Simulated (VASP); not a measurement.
Here is a VASP 6.6.1 calculation.

The input INCAR:

```
SYSTEM = RuCl2
PREC = Accurate
ENCUT = 520
EDIFF = 1E-7
ISMEAR = 0
SIGMA = 0.05
LREAL = .False.
LASPH = .True.
NELM = 60
ALGO = Normal
ISIF = 2
LWAVE = .False.
LCHARG = .True.
ISPIN = 2
MAGMOM = -0.6 0 0
LORBIT = 11
LMAXMIX = 4
METAGGA = R2SCAN
LMIXTAU = .True.
LELF = .True.
LVHAR = .True.
```

Contents of KPOINTS:

```
Automatic mesh
0
Gamma
  6 6 4
  0 0 0
```

Contents of POSCAR:

```
RuCl2
1.0
    3.1354005500     -1.9220629100      0.0000000000
    3.1354005500      1.9220629100      0.0000000000
   -0.0030868400      0.0000000000      4.4215722700
Ru Cl
1 2
Direct
    0.0000000000      0.0000000000      0.0000000000
    0.6879000000      0.6879000000      0.2889000000
    0.3121000000      0.3121000000      0.7111000000
```

Potentials or basis: VASP PAW PBE potentials, release 64 (Ru_pv, Cl).

The run is started by

```sh
$ cat potpaw_PBE.64/Ru_pv/POTCAR potpaw_PBE.64/Cl/POTCAR > POTCAR
$ mpirun -np 1 vasp_std > vasp.out
```

Question: Estimate the largest force.

Answer: 2.550 eV/Å.

Question: Estimate the pressure.

Answer: -0.8 GPa.

Stress tensor (GPa, compression positive):
```
 1.30  0.00 -6.65
 0.00 -8.35  0.00
-6.65  0.00  4.72
```

Caveat: the PAW data sets were made with another functional, which shifts forces and pressure a little.

Run time: the r2SCAN single point behind this (3 atoms in its input) needed 4.3 min (wall time) on one MPI rank of Intel Xeon Platinum 8375C (Ice Lake). The host was shared with other jobs.
